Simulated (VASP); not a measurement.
NiC:

```
CELL_PARAMETERS angstrom
3.19948 0.00000 0.00000
0.00000 3.19948 0.00000
0.00000 0.00000 3.19948
ATOMIC_POSITIONS crystal
Ni 0.00000 0.00000 0.00000
C 0.50000 0.50000 0.50000
```

The cell was built by a generator and needn't be a form met in nature.

Base run:

```yaml
Program: VASP 6.6.1
Functional: PBE
Potentials_or_basis: VASP PAW PBE potentials, release 64 (Ni, C)
Cutoff: 520 eV
k_mesh: 6 × 6 × 6
Occupations: gaussian, width 0.1037 eV
Spin: no spin polarisation
```

Its results: band gap on the k mesh none (metal or under the smearing width); pressure -33.2 GPa.

Task: The run is repeated on the same cell with these changes: further incar settings from ALGO = Normal; EDIFF = 1e-06; NBANDS = 14 to ALGO = Fast; EDIFF = 1e-06; NBANDS = 14; hubbard terms from none to Ni d U = 5.0 eV. What comes out?

Result: Band gap on the k mesh none (metal or under the smearing width); pressure -32.2 GPa.

Caveats: the pressure on the cell as given is tens of GPa; U without spin polarisation on a metal has little footing (some runs); the U is typed as a test and isn't derived for this compound (some runs).

Wall time of the runs with 2 atoms in the input: PBE+U single point, 25 s; PBE single point, 32 s. They ran on one MPI rank of AMD EPYC 7571. Launch command: `mpirun -np 1 vasp_std > vasp.out`. This isn't a like-for-like benchmark. The hosts were shared, so the times are rough.
